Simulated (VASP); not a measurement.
Consider the following.

```
Sn25O48
1.0
    9.64982     0.00000     0.00000
    0.00000     9.64982     0.00000
    0.00000     0.00000     9.71431
Sn O
25 48
Direct
  0.00000   0.00000   0.00000
  0.25000   0.25000   0.16667
  0.00000   0.00000   0.33333
  0.24658   0.24525   0.49783
  0.00000   0.00000   0.66667
  0.25000   0.25000   0.83333
  0.00000   0.50000   0.00000
  0.25000   0.75000   0.16667
  0.00044   0.49591   0.33664
  0.24706   0.75016   0.50027
  0.00000   0.50000   0.66667
  0.25000   0.75000   0.83333
  0.50000   0.00000   0.00000
  0.75000   0.25000   0.16667
  0.50000   0.00000   0.33333
  0.75000   0.25000   0.50000
  0.50000   0.00000   0.66667
  0.75000   0.25000   0.83333
  0.50000   0.50000   0.00000
  0.75000   0.75000   0.16667
  0.49959   0.50214   0.33814
  0.75000   0.75000   0.50000
  0.50000   0.50000   0.66667
  0.75000   0.75000   0.83333
  0.25226   0.50084   0.41153
  0.15350   0.15350   0.00000
  0.40350   0.09650   0.16667
  0.10005   0.40443   0.16454
  0.34650   0.34650   0.00000
  0.15350   0.15350   0.33333
  0.40350   0.09650   0.50000
  0.09699   0.40290   0.49515
  0.34991   0.34411   0.32987
  0.15350   0.15350   0.66667
  0.40350   0.09650   0.83333
  0.09650   0.40350   0.83333
  0.34510   0.34581   0.67102
  0.15350   0.65350   0.00000
  0.40094   0.60027   0.16859
  0.09650   0.90350   0.16667
  0.34650   0.84650   0.00000
  0.15115   0.65777   0.33250
  0.40824   0.59952   0.49981
  0.09650   0.90350   0.50000
  0.34650   0.84650   0.33333
  0.15609   0.65456   0.67094
  0.40350   0.59650   0.83333
  0.09650   0.90350   0.83333
  0.34650   0.84650   0.66667
  0.65350   0.15350   0.00000
  0.90350   0.09650   0.16667
  0.59650   0.40350   0.16667
  0.84650   0.34650   0.00000
  0.65350   0.15350   0.33333
  0.90350   0.09650   0.50000
  0.59650   0.40350   0.50000
  0.84650   0.34650   0.33333
  0.65350   0.15350   0.66667
  0.90350   0.09650   0.83333
  0.59650   0.40350   0.83333
  0.84650   0.34650   0.66667
  0.65350   0.65350   0.00000
  0.90350   0.59650   0.16667
  0.59650   0.90350   0.16667
  0.84650   0.84650   0.00000
  0.65350   0.65350   0.33333
  0.90350   0.59650   0.50000
  0.59650   0.90350   0.50000
  0.84650   0.84650   0.33333
  0.65350   0.65350   0.66667
  0.90350   0.59650   0.83333
  0.59650   0.90350   0.83333
  0.84650   0.84650   0.66667
```
Cell charge +2.

These are PBE GGA, VASP's PBE PAW potentials (set 64) (plane waves; VASP) values and carry that method's errors. Numerical set-up: PREC = Normal, LREAL = Auto, ISYM = 0, NELECT = 386.0, EDIFF = 1E-5, 400 eV cut-off, 1×1×1 Γ-centred mesh, Gaussian smearing of 0.050 eV, potentials Sn O.

At this cut-off the stress carries a Pulay error, which pulls relaxed volumes low. The cell is charged, with a uniform compensating background. The supercell is sampled at Γ alone, which is coarse: total energies, pressure and levels can be off, energies of defects by several tenths of an eV.

The ions are relaxed. What does this cell relax into?

```
Sn25O48
1.0
    9.64982     0.00000     0.00000
    0.00000     9.64982     0.00000
    0.00000     0.00000     9.71431
Sn O
25 48
Direct
  0.99515   0.99933   0.99716
  0.24731   0.22807   0.16154
  0.99596   0.99939   0.33456
  0.24756   0.22803   0.50739
  0.99483   0.99951   0.67170
  0.25147   0.25130   0.83436
  0.00457   0.50269   0.99965
  0.25285   0.77203   0.16162
  0.95285   0.51083   0.33449
  0.25257   0.77205   0.50745
  0.00430   0.50277   0.66947
  0.24862   0.74878   0.83442
  0.50495   0.00073   0.99715
  0.75003   0.24066   0.16269
  0.50421   0.00072   0.33457
  0.75018   0.24098   0.50611
  0.50532   0.00056   0.67166
  0.75527   0.25699   0.83442
  0.49557   0.49741   0.99968
  0.75009   0.75945   0.16272
  0.54724   0.48929   0.33452
  0.74999   0.75916   0.50613
  0.49579   0.49734   0.66946
  0.74481   0.74308   0.83442
  0.25003   0.50002   0.33457
  0.14487   0.15504   0.99602
  0.40226   0.08743   0.16564
  0.10906   0.41486   0.18865
  0.34267   0.34530   0.00708
  0.15032   0.15138   0.33452
  0.40233   0.08726   0.50335
  0.10860   0.41482   0.48046
  0.36428   0.32725   0.33468
  0.14497   0.15485   0.67276
  0.40257   0.09801   0.83435
  0.10405   0.40895   0.83444
  0.34280   0.34538   0.66180
  0.15744   0.65482   0.00713
  0.39106   0.58524   0.18866
  0.09784   0.91262   0.16565
  0.35525   0.84499   0.99607
  0.13587   0.67287   0.33470
  0.39151   0.58525   0.48047
  0.09779   0.91284   0.50336
  0.34980   0.84879   0.33458
  0.15730   0.65472   0.66181
  0.39608   0.59116   0.83447
  0.09755   0.90211   0.83439
  0.35517   0.84528   0.67283
  0.65390   0.15450   0.99645
  0.90241   0.09482   0.16790
  0.60246   0.39912   0.15821
  0.85718   0.34509   0.00526
  0.64978   0.15552   0.33449
  0.90221   0.09506   0.50106
  0.60291   0.39946   0.51071
  0.82826   0.34789   0.33429
  0.65359   0.15507   0.67214
  0.90032   0.09831   0.83450
  0.59741   0.40441   0.83469
  0.85699   0.34520   0.66384
  0.64289   0.65503   0.00528
  0.89767   0.60101   0.15818
  0.59767   0.90524   0.16790
  0.84619   0.84559   0.99642
  0.67195   0.65221   0.33431
  0.89720   0.60063   0.51071
  0.59795   0.90505   0.50105
  0.85036   0.84460   0.33451
  0.64310   0.65489   0.66380
  0.90270   0.59571   0.83469
  0.59979   0.90179   0.83449
  0.84654   0.84506   0.67219
```
Cell charge +2.

How much energy does the relaxation gain?

The energy (σ→0) changes by -124.6 meV/atom, in 50 ionic steps, to a final -464.2207 eV. The first 25 steps are:

```
step  E(σ→0) (eV)  max force (eV/Å)  pressure (GPa)  volume (Å³)
----  -----------  ----------------  --------------  -----------
1       -455.1234            11.154           -0.91       904.59
2       -454.9386             9.988            1.70       904.59
3       -461.3295             2.250           -1.19       904.59
4       -462.7334             0.810           -1.79       904.59
5       -462.7749             0.928           -1.85       904.59
6       -463.1241             0.718           -1.94       904.59
7       -463.1279             0.624           -1.94       904.59
8       -463.3124             0.367           -2.13       904.59
9       -463.3233             0.487           -2.18       904.59
10      -463.4210             0.276           -2.32       904.59
11      -463.4211             0.284           -2.32       904.59
12      -463.4772             0.311           -2.40       904.59
13      -463.4813             0.412           -2.43       904.59
14      -463.5252             0.396           -2.50       904.59
15      -463.5272             0.479           -2.52       904.59
16      -463.5688             0.544           -2.51       904.59
17      -463.5735             0.748           -2.51       904.59
18      -463.6025             0.674           -2.52       904.59
19      -463.6632             0.783           -2.55       904.59
20      -463.5504             1.397           -2.56       904.59
21      -463.6712             0.870           -2.57       904.59
22      -463.7224             0.770           -2.60       904.59
23      -463.7601             0.489           -2.67       904.59
24      -463.7726             0.360           -2.65       904.59
25      -463.7738             0.330           -2.66       904.59
```

The cell is a supercell with a defect, built from SnO2 (rutile): Sn_i, charge +2. The run is not spin-polarised, so no state with unpaired spins was tried.
